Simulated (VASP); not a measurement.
# Li3Zn (Fm-3m) in VASP: further runs

Li3Zn is run at these levels: PBEsol+D3(BJ); tasks: single point, relaxation of cell and atoms.

All numbers are computed with VASP 6.6.1; they aren't measurements. Logs are shortened: lines on timing, memory, paths and dates and some standing lists are left out, and cuts for length are marked.

### 1 The cell of the first run

It takes space group Fm-3m (No. 225, cubic). The conventional cell has a = 5.471 Å, b = 5.471 Å, c = 5.471 Å, α = 90.00°, β = 90.00°, γ = 90.00°. Zn (site symmetry m-3m) has 14 Li at 2.37 to 2.74 Å within 3.1 Å. Within 3.1 Å of Li (site symmetry m-3m) lie 8 Li at 2.37 Å and 6 Zn at 2.74 Å. Within 3.1 Å of Li (site symmetry -43m) lie 4 Zn at 2.37 Å and 10 Li at 2.37 to 2.74 Å.

### 2 Single point, PBEsol+D3(BJ)

INCAR reads:

```
PREC = Accurate ; ENCUT = 750
EDIFF = 1E-6 ; ISMEAR = 1
SIGMA = 0.05 ; LREAL = False
LASPH = True ; NELM = 120
ALGO = Normal ; ISIF = 2
LWAVE = False ; LCHARG = False
GGA = PS ; IVDW = 12
NBANDS = 18 ; GGA_COMPAT = False
```

KPOINTS reads:

```
regular mesh
0
Gamma
  12 12 12
```

POSCAR reads:

```
Li3Zn
1.0
    0.0000000000      2.7353344204      2.7353344204
    2.7353344204      0.0000000000      2.7353344204
    2.7353344204      2.7353344204      0.0000000000
Zn Li
1 3
Direct
    0.0000000000      0.0000000000      0.0000000000
    0.5000000000      0.5000000000      0.5000000000
    0.2500000000      0.2500000000      0.2500000000
    0.7500000000      0.7500000000      0.7500000000
```

Potentials or basis: VASP PAW PBE potentials, release 64 (Zn, Li_sv).

Launch:

```
cat potpaw_PBE.64/Zn/POTCAR potpaw_PBE.64/Li_sv/POTCAR > POTCAR
mpirun -np 1 vasp_std > vasp.out
```

OUTCAR:

```text
PREC = Accurate
   ENCUT = 750
   EDIFF = 1E-6
   ISMEAR = 1
   LREAL = False
   LASPH = True
   NELM = 120
   ISIF = 2
   GGA = PS
   IVDW = 12
 IVDW          = 12

 ion  position               nearest neighbor table
   1  0.000  0.000  0.000-   4 2.37   4 2.37   4 2.37   3 2.37   3 2.37   3 2.37   4 2.37   3 2.37
                             2 2.74   2 2.74   2 2.74   2 2.74   2 2.74   2 2.74
   2  0.500  0.500  0.500-   3 2.37   3 2.37   3 2.37   4 2.37   4 2.37   4 2.37   4 2.37   3 2.37
                             1 2.74   1 2.74   1 2.74   1 2.74   1 2.74   1 2.74
   3  0.250  0.250  0.250-   1 2.37   1 2.37   1 2.37   2 2.37   2 2.37   2 2.37   2 2.37   1 2.37

   4  0.750  0.750  0.750-   2 2.37   2 2.37   2 2.37   1 2.37   1 2.37   1 2.37   2 2.37   1 2.37

  LATTYP: Found a face centered cubic cell.
 ALAT       =     5.4706688408

  Lattice vectors:

 A1 = (   0.0000000000,   2.7353344204,   2.7353344204)
 A2 = (   2.7353344204,   0.0000000000,   2.7353344204)
 A3 = (   2.7353344204,   2.7353344204,   0.0000000000)

Analysis of symmetry for initial positions (statically):
=====================================================================
 Subroutine PRICEL returns:
 Original cell was already a primitive cell.

 Routine SETGRP: Setting up the symmetry group for a
 face centered cubic supercell.

 Subroutine GETGRP returns: Found 48 space group operations
 (whereof 48 operations were pure point group operations)
 out of a pool of 48 trial point group operations.

The static configuration has the point symmetry O_h .

Analysis of symmetry for dynamics (positions and initial velocities):
=====================================================================
 Subroutine PRICEL returns:
 Original cell was already a primitive cell.

 Routine SETGRP: Setting up the symmetry group for a
 face centered cubic supercell.

 Subroutine GETGRP returns: Found 48 space group operations
 (whereof 48 operations were pure point group operations)
 out of a pool of 48 trial point group operations.

The dynamic configuration has the point symmetry O_h .

 Subroutine INISYM returns: Found 48 space group operations
 (whereof 48 operations are pure point group operations),
 and found     1 'primitive' translations

----------------------------------------------------------------------------------------

                                     Primitive cell

  volume of cell :      40.9318

  direct lattice vectors                    reciprocal lattice vectors
     0.000000000  2.735334420  2.735334420    -0.182793006  0.182793006  0.182793006
     2.735334420  0.000000000  2.735334420     0.182793006 -0.182793006  0.182793006
     2.735334420  2.735334420  0.000000000     0.182793006  0.182793006 -0.182793006

  length of vectors
     3.868347035  3.868347035  3.868347035     0.316606773  0.316606773  0.316606773

  position of ions in fractional coordinates (direct lattice)
     0.000000000  0.000000000  0.000000000
     0.500000000  0.500000000  0.500000000
     0.250000000  0.250000000  0.250000000
     0.750000000  0.750000000  0.750000000

  ion indices of the primitive-cell ions
   primitive index   ion index
                 1           1
                 2           2
                 3           3
                 4           4

----------------------------------------------------------------------------------------

 KPOINTS: regular mesh

Automatic generation of k-mesh.
 Grid dimensions read from file:
 generate k-points for:   12   12   12

 Generating k-lattice:

  Cartesian coordinates                     Fractional coordinates (reciprocal lattice)
    -0.015232750  0.015232750  0.015232750     0.083333333  0.000000000  0.000000000
     0.015232750 -0.015232750  0.015232750     0.000000000  0.083333333  0.000000000
     0.015232750  0.015232750 -0.015232750     0.000000000  0.000000000  0.083333333

  Length of vectors
     0.026383898  0.026383898  0.026383898

  Shift w.r.t. Gamma in fractional coordinates (k-lattice)
     0.000000000  0.000000000  0.000000000

 Subroutine IBZKPT returns following result:
 ===========================================

 Found     72 irreducible k-points:

 Following reciprocal coordinates:
            Coordinates               Weight
  0.000000  0.000000  0.000000      1.000000
  0.083333  0.000000  0.000000      8.000000
  0.166667  0.000000  0.000000      8.000000
  0.250000  0.000000  0.000000      8.000000
  0.333333  0.000000  0.000000      8.000000
  0.416667  0.000000  0.000000      8.000000
[... 16 lines left out ...]
  0.500000  0.166667  0.000000     24.000000
 -0.416667  0.166667  0.000000     24.000000
 [... further k-points ...]
   k-points           NKPTS =     72   k-points in BZ     NKDIM =     72   number of bands    NBANDS=     18
   number of dos      NEDOS =    301   number of ions     NIONS =      4
   total plane-waves  NPLWV =  46656
   dimension x,y,z NGX =    36 NGY =   36 NGZ =   36
   dimension x,y,z NGXF=    72 NGYF=   72 NGZF=   72
   ions per type =               1   3
   NGX,Y,Z   is equivalent  to a cutoff of  15.47, 15.47, 15.47 a.u.
   NGXF,Y,Z  is equivalent  to a cutoff of  30.94, 30.94, 30.94 a.u.
 SYSTEM =  unknown system
   PREC   = accura    normal or accurate (medium, high low for compatibility)
   ISTART =      0    job   : 0-new  1-cont  2-samecut
   ICHARG =      2    charge: 1-file 2-atom 10-const
   ISPIN  =      1    spin polarized calculation?
   LNONCOLLINEAR =      F non collinear calculations
   LSORBIT =      F    spin-orbit coupling
   LASPH  =      T    aspherical Exc in radial PAW
   ENCUT  =  750.0 eV  55.12 Ry    7.42 a.u.   8.64  8.64  8.64*2*pi/ulx,y,z
   NELM   =    120;   NELMIN=  2; NELMDL= -5     # of ELM steps
   EDIFF  = 0.1E-05   stopping-criterion for ELM
   LREAL  =      F    real-space projection
   EDIFFG = 0.1E-04   stopping-criterion for IOM
   NSW    =      0    number of steps for IOM
   IBRION =     -1    ionic relax: 0-MD 1-quasi-New 2-CG
   NFREE  =      0    steps in history (QN), initial steepest desc. (CG)
   ISIF   =      2    stress and relaxation
   ISYM   =      2    0-nonsym 1-usesym 2-fastsym
   POTIM  = 0.5000    time-step for ionic-motion
   TEBEG  =    0.0;   TEEND  =   0.0 temperature during run
   PSTRESS=    0.0 pullay stress
   NELECT =      21.0000    total number of electrons
   NUPDOWN=      -1.0000    fix difference up-down
   EMIN   =  10.00;   EMAX   =-10.00  energy-range for DOS
   EFERMI =   0.00;   METHOD = LEGACY
   ISMEAR =     1;   SIGMA  =   0.05  broadening in eV -4-tet -1-fermi 0-gaus
   EFERMI_NEDOS =   21; number of points for ismear=-14 and -15
   IALGO  =     38    algorithm
   IMIX   =      4    mixing-type and parameters
     AMIX     =   0.40;   BMIX     =  1.00
     AMIX_MAG =   1.60;   BMIX_MAG =  1.00
  volume/ion in A,a.u.               =      10.23        69.06
  Fermi-wavevector in a.u.,A,eV,Ry     =   1.310572  2.476622 23.369347  1.717599
  Thomas-Fermi vector in A             =   2.441093
   LORBIT       =      0    0 simple, 1 ext, 2 COOP (PROOUT), +10 PAW based schemes
   GGA     = PS    functional components
   LHFCALC =     F    Hartree Fock is set to
   AEXX    =    0.0000 exact exchange contribution
   IVDW    =    12    specifies the selected vdW correction
   LEPSILON=     F    determine dielectric tensor
   LRPA    =     F    only Hartree local field effects (RPA)
 non-spin polarized calculation
 Methfessel and Paxton  Order N= 1 SIGMA  =   0.05
  energy-cutoff  :      750.00
  volume of cell :       40.93
 maximum number of plane-waves:      1932
   NGX = 17   NGY = 17   NGZ = 17

 number of electron      21.0000000 magnetization

 Free energy of the ion-electron system (eV)
  ---------------------------------------------------
  ext. energy  EPLUGINS =         0.00000000
  ---------------------------------------------------
  free energy    TOTEN  =        -6.51416394 eV

  energy without entropy =       -6.51329432  energy(sigma->0) =       -6.51387406

 E-fermi :   3.4200     XC(G=0): -10.2874

 val. band max:        3.4068463320   @ k =   0.3333   0.3333   0.0000
 cond. band min:       3.4232651278   @ k =   0.3333   0.1667   0.0833
 fundamental gap:      0.0164187958
 Fermi energy:         3.4200323768

 k-point     1 :       0.0000    0.0000    0.0000
  band No.  band energies     occupation
      1     -41.4781      2.00000
      2     -41.1242      2.00000
      3     -41.1029      2.00000
      4      -4.0713      2.00000
      5      -4.0713      2.00000
      6      -4.0713      2.00000
[... 10 lines left out ...]
     17      11.6374      0.00000
     18      11.6374      0.00000

 k-point     2 :       0.0833    0.0000    0.0000
  band No.  band energies     occupation
      1     -41.4753      2.00000
      2     -41.1254      2.00000
      3     -41.1042      2.00000
      4      -4.0671      2.00000
      5      -4.0653      2.00000
      6      -4.0653      2.00000
[... 10 lines left out ...]
     17      11.0929      0.00000
     18      11.6843      0.00000

 k-point     3 :       0.1667    0.0000    0.0000
  band No.  band energies     occupation
      1     -41.4677      2.00000
      2     -41.1287      2.00000
      3     -41.1079      2.00000
      4      -4.0578      2.00000
      5      -4.0515      2.00000
      6      -4.0515      2.00000
[... 10 lines left out ...]
     17      11.2474      0.00000
     18      11.9874      0.00000

 k-point     4 :       0.2500    0.0000    0.0000
  band No.  band energies     occupation
      1     -41.4569      2.00000
      2     -41.1331      2.00000
      3     -41.1135      2.00000
      4      -4.0482      2.00000
      5      -4.0409      2.00000
      6      -4.0409      2.00000
[... 375 lines left out ...]
      4      -4.0467      2.00000
      5      -4.0057      2.00000
      6      -4.0054      2.00000
[... 10 lines left out ...]
     17      14.6594      0.00000
     18      16.3523      0.00000

 k-point    23 :       0.5000    0.1667    0.0000
  band No.  band energies     occupation
      1     -41.4303      2.00000
      2     -41.1419      2.00000
      3     -41.1293      2.00000
      4      -4.0523      2.00000
      5      -4.0098      2.00000
      6      -3.9987      2.00000
[... 10 lines left out ...]
     17      14.9440      0.00000
     18      16.4677      0.00000

 k-point    24 :      -0.4167    0.1667    0.0000
  band No.  band energies     occupation
      1     -41.4295      2.00000
      2     -41.1412      2.00000
      3     -41.1307      2.00000
      4      -4.0524      2.00000
      5      -4.0116      2.00000
      6      -3.9966      2.00000
[... 10 lines left out ...]
     17      14.8889      0.00000
     18      15.3682      0.00000

 [... further k-points ...]

------------------------ aborting loop because EDIFF is reached ----------------------------------------

 Edisp (eV)   -1.38090

 E8    (eV) :    -0.8873

  FORCE on cell =-STRESS in cart. coord.  units (eV):
  Direction    XX          YY          ZZ          XY          YZ          ZX
  --------------------------------------------------------------------------------------
  -------------------------------------------------------------------------------------
  Total       5.08072     5.08072     5.08072    -0.00000    -0.00000     0.00000
  in kB     198.87243   198.87243   198.87243    -0.00000    -0.00000     0.00000
  external pressure =      198.87 kB  Pullay stress =        0.00 kB

 VOLUME and BASIS-vectors are now :
 -----------------------------------------------------------------------------
  energy-cutoff  :      750.00
  volume of cell :       40.93
      direct lattice vectors                 reciprocal lattice vectors
     0.000000000  2.735334420  2.735334420    -0.182793006  0.182793006  0.182793006
     2.735334420  0.000000000  2.735334420     0.182793006 -0.182793006  0.182793006
     2.735334420  2.735334420  0.000000000     0.182793006  0.182793006 -0.182793006

 POSITION                                       TOTAL-FORCE (eV/Angst)
 -----------------------------------------------------------------------------------
      0.00000      0.00000      0.00000        -0.000000     -0.000000      0.000000
      2.73533      2.73533      2.73533        -0.000000     -0.000000      0.000000
      1.36767      1.36767      1.36767        -0.000000     -0.000000     -0.000000
      4.10300      4.10300      4.10300         0.000000      0.000000      0.000000
 -----------------------------------------------------------------------------------
    total drift:                               -0.000000      0.000000      0.000000

  FREE ENERGIE OF THE ION-ELECTRON SYSTEM (eV)
  ---------------------------------------------------
  free  energy   TOTEN  =        -7.8950604348 eV

  energy  without entropy=       -7.8941908149  energy(sigma->0) =       -7.89477056
```

Wall time 53 s (1 thread of AMD EPYC 9R45 (Zen 5), shared host); peak memory 0.23 GiB.

Results:

| Property | Result |
| --- | --- |
| Free energy | -7.8951 eV |
| Pressure | 19.9 GPa |
| Band gap on the k mesh | zero (an odd number of electrons rules out a gap without spin polarisation) |
| Dispersion energy per atom | -0.345 eV |

Levels at points of the mesh, in eV from the Fermi level:
| k point | band 7 | band 8 | band 9 | band 10 | band 11 | band 12 | band 13 | band 14 |
| --- | --- | --- | --- | --- | --- | --- | --- | --- |
| (0.00, 0.00, 0.00) | -7.34 | -7.34 | -6.80 | 4.29 | 4.29 | 4.29 | 5.30 | 5.30 |
| (0.50, 0.00, 0.00) | -7.30 | -7.30 | -5.03 | -2.73 | 2.89 | 2.89 | 4.03 | 4.03 |
| (0.50, 0.50, 0.00) | -7.31 | -7.28 | -4.12 | -1.90 | -0.66 | -0.66 | 4.31 | 6.72 |

Caveat: the cell stands under pressure; the PAW data sets were made with another functional, which shifts forces and pressure a little.

### 3 Single point, PBEsol+D3(BJ)

This run uses another cell than the first one, of 11.61 Å³/atom.

INCAR reads:

```
SYSTEM = Li3Zn
ALGO = Normal
EDIFF = 1E-6
ENCUT = 750
GGA = PS
GGA_COMPAT = .False.
ISIF = 2
ISMEAR = 1
IVDW = 12
LASPH = .True.
LCHARG = .False.
LREAL = .False.
LWAVE = .False.
NBANDS = 18
NELM = 120
PREC = Accurate
SIGMA = 0.05
```

KPOINTS reads:

```
k-points
0
Gamma
  12 12 12
  0 0 0
```

POSCAR reads:

```
Li3Zn
1.0
    0.0000000000      2.8532532217      2.8532532217
    2.8532532217      0.0000000000      2.8532532217
    2.8532532217      2.8532532217      0.0000000000
Zn Li
1 3
Direct
    0.0000000000      0.0000000000      0.0000000000
    0.5000000000      0.5000000000      0.5000000000
    0.2500000000      0.2500000000      0.2500000000
    0.7500000000      0.7500000000      0.7500000000
```

Potentials or basis: VASP PAW PBE potentials, release 64 (Zn, Li_sv).

Launch:

```
cat potpaw_PBE.64/Zn/POTCAR potpaw_PBE.64/Li_sv/POTCAR > POTCAR
mpirun -np 1 vasp_std > vasp.out
```

Wall time 54 s (1 thread of AMD EPYC 9R45 (Zen 5), shared host); peak memory 0.24 GiB.

Results (log left out):

| Item | Value |
| --- | --- |
| Free energy | -8.4049 eV |
| Pressure | 10.0 GPa |
| Band gap on the k mesh | zero (an odd number of electrons rules out a gap without spin polarisation) |
| Dispersion energy per atom | -0.304 eV |

Levels at points of the mesh, in eV from the Fermi level:
```
           k point  band 6  band 7  band 8  band 9  band 10  band 11  band 12  band 13  band 14  band 15
(0.00, 0.00, 0.00)   -7.27   -7.16   -7.16   -6.51     3.96     3.96     3.96     4.95     4.95     4.95
(0.50, 0.00, 0.00)   -7.25   -7.13   -7.13   -4.82    -2.61     2.69     2.69     3.77     3.77     7.30
(0.50, 0.50, 0.00)   -7.14   -7.14   -7.11   -3.99    -1.83    -0.52    -0.52     3.68     5.97    12.29
```

Caveat: the cell stands under pressure; the PAW data sets were made with another functional, which shifts forces and pressure a little.

(Part 1 of 2 ends here.)

The gap in the log of VASP goes by the Fermi energy; the results here count the filled bands.